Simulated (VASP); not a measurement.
OSZICAR of a VASP run on LiI (rock salt):

### OSZICAR
```
       N       E                     dE             d eps       ncg     rms          rms(c)
DAV:   1     0.403282393824E+02    0.40328E+02   -0.38956E+03  1062   0.107E+03
DAV:   2    -0.372167051084E+01   -0.44050E+02   -0.42679E+02  1407   0.139E+02
DAV:   3    -0.576165545581E+01   -0.20400E+01   -0.20371E+01  1362   0.353E+01
DAV:   4    -0.583251370940E+01   -0.70858E-01   -0.70773E-01  1648   0.654E+00
DAV:   5    -0.583318466712E+01   -0.67096E-03   -0.67093E-03  1386   0.637E-01    0.219E+00
DAV:   6    -0.582424507672E+01    0.89396E-02   -0.22712E-02  1408   0.886E-01    0.143E+00
DAV:   7    -0.582801563848E+01   -0.37706E-02   -0.29206E-02  1291   0.112E+00    0.313E-01
DAV:   8    -0.582880345004E+01   -0.78781E-03   -0.35523E-03  1228   0.439E-01    0.756E-02
DAV:   9    -0.582881233215E+01   -0.88821E-05   -0.97356E-05  1410   0.898E-02    0.715E-02
DAV:  10    -0.582880169437E+01    0.10638E-04   -0.13175E-05  1276   0.257E-02    0.485E-02
DAV:  11    -0.582883252278E+01   -0.30828E-04   -0.52181E-05  1138   0.590E-02    0.312E-02
DAV:  12    -0.582883391374E+01   -0.13910E-05   -0.15676E-06  1478   0.116E-02    0.135E-02
DAV:  13    -0.582883473483E+01   -0.82109E-06   -0.48608E-07  1178   0.506E-03    0.161E-03
DAV:  14    -0.582883440681E+01    0.32802E-06   -0.45096E-08   719   0.206E-03    0.416E-04
DAV:  15    -0.582883440810E+01   -0.12907E-08   -0.76183E-09   643   0.941E-04
   1 F= -.58288344E+01 E0= -.58288344E+01  d E =-.391968E-23
```

Q: Which electronic solver shows in the log?

A: It is blocked Davidson (ALGO = Normal, or the opening steps of other solvers). The INCAR had ALGO = Normal.

Q: Can the final energy be trusted as converged?

A: Self-consistency was reached. It stopped with EDIFF = 1E-7, NELM = 100 (PBE GGA, plane waves, VASP's PBE PAW potentials (set 64)).

The compound is LiI in the rock salt structure. This cell was strained or had an atom moved on purpose.
